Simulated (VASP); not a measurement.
All values below come from PBE GGA, VASP's PBE PAW potentials (set 64) (plane waves; VASP).

The input files of a VASP run:

INCAR:
```
ALGO = Normal
SYSTEM = HgPd
LCHARG = .FALSE.
LREAL = .FALSE.   ! projection in real space or not
LASPH = .TRUE.   ! aspherical one-centre terms
NELM = 100
ISMEAR = 1
SIGMA = 0.1   ! width (eV)
PREC = Accurate
LMAXMIX = 6   ! l cut-off of mixed one-centre charges
EDIFF = 1E-6
ENCUT = 300   ! plane-wave cut-off (eV)
ISIF = 2
LWAVE = .FALSE.
GGA = PE   ! PBE
```

File KPOINTS:
```
Automatic mesh
0
Gamma
11 11 9
0 0 0
```

**POSCAR**
```
HgPd
1.0
  3.0613900000   0.0000000000   0.0000000000
  0.0000000000   3.0613900000   0.0000000000
  0.0000000000   0.0000000000   3.7747700000
Hg Pd
1 1
Cartesian
  0.0000000000   0.0000000000   0.0000000000
  1.5306950000   1.5306950000   1.8873850000
```

POTCAR, in this order: Hg Pd (PBE.64 set). Program: vasp_std.

At this cut-off the stress carries a Pulay error, which pulls relaxed volumes low.

Question: What does the run give for the energy per atom (σ→0), pressure?

Answer: 
- energy per atom (σ→0) = -2.852 eV/atom
- pressure = 2.37 GPa

OSZICAR:
```
...
DAV:   6    -0.574853206958E+01    0.27825E+00   -0.81788E-01  3684   0.152E+01    0.705E+00
DAV:   7    -0.571649409596E+01    0.32038E-01   -0.19729E-01  3290   0.462E+00    0.340E+00
DAV:   8    -0.570560968557E+01    0.10884E-01   -0.33625E-02  3668   0.245E+00    0.108E+00
DAV:   9    -0.570469366045E+01    0.91603E-03   -0.56561E-03  3402   0.116E+00    0.114E-01
DAV:  10    -0.570468079150E+01    0.12869E-04   -0.16049E-04  3725   0.108E-01    0.549E-02
DAV:  11    -0.570468787697E+01   -0.70855E-05   -0.24629E-05  3479   0.608E-02    0.514E-03
DAV:  12    -0.570468784242E+01    0.34553E-07   -0.16077E-06  2314   0.192E-02
   1 F= -.57046878E+01 E0= -.57045142E+01  d E =-.520922E-03
```

The structure comes from a computed database's HgPd entry (P4/mmm); how it stands against other phases isn't given here. The cell was not relaxed at this level. The run is one of a series of settings (ENCUT = 300 against the base run), some of them coarse on purpose.
